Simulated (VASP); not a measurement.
Here is a VASP 6.6.1 calculation.

File INCAR:

```
SYSTEM = BaGa2H2
  ALGO = Normal
  EDIFF = 1E-7
  ENCUT = 520
  GGA = PE
  ISIF = 2
  ISMEAR = -1
  LASPH = .TRUE.
  LCHARG = .FALSE.
  LREAL = .FALSE.
  LWAVE = .FALSE.
  NBANDS = 49
  NELM = 80
  PREC = Accurate
  SIGMA = 0.05
```

Contents of KPOINTS:

```
k-points
0
G
  3 3 1
  0 0 0
```

File POSCAR:

```
BaGa2H2
1.0
   -4.6154720000      0.0000000000      0.0000000000
    0.0973690000      4.8766660000      0.0000000000
    0.0000000000      0.0000000000    -16.4658300000
H Ba Ga
4 2 4
Direct
    0.6028837083      0.9070430495      0.9685493534
    0.0945484605      0.8471769442      0.7302384392
    0.0910658041      0.1339509411      0.8841644788
    0.5917639980      0.0194534545      0.6534442539
    0.5940789627      0.9487703279      0.8161131871
    0.0861772869      0.9224995109      0.5790390160
    0.5837153888      0.5537186676      0.9610093752
    0.0639632563      0.5103535899      0.7175608518
    0.0737704746      0.4665300023      0.8811280695
    0.5809000259      0.4175744248      0.6493928335
```

Potentials or basis: VASP PAW PBE potentials, release 64 (H, Ba_sv, Ga_d).

The run is started by

```bash
$ cat potpaw_PBE.64/H/POTCAR potpaw_PBE.64/Ba_sv/POTCAR potpaw_PBE.64/Ga_d/POTCAR > POTCAR
$ mpirun -np 1 vasp_std > vasp.out
```

**Question.** Estimate the band gap on the k mesh.

**Answer.** 0.11 eV, direct.

**Question.** Predict the largest force.

**Answer.** 1.637 eV/Å.

Forces in eV/Å, atoms in the order of the input:
```
H    0.001 -0.543 -0.422
H    0.043  0.213  0.248
H    0.031 -0.382  0.036
H    0.078  0.766  0.120
Ba   0.168  0.637  0.062
Ba  -0.020  0.556  0.353
Ga   0.151  0.253  0.675
Ga  -0.486 -0.996 -1.205
Ga  -0.278 -0.196 -0.580
Ga   0.313 -0.308  0.712
```

Caveat: the k mesh is coarse (spacing up to 0.45 Å⁻¹), so the values aren't converged; spin-orbit coupling is left out, which moves the levels of the heavy elements. PBE gaps usually lie below the measured ones, often by a third to a half.

Cost: the PBE single point behind this (10 atoms in its input) took 2.8 min (wall time) on one MPI rank of Intel Xeon 6975P-C (Granite Rapids). The host was shared with other jobs, which can slow a run.
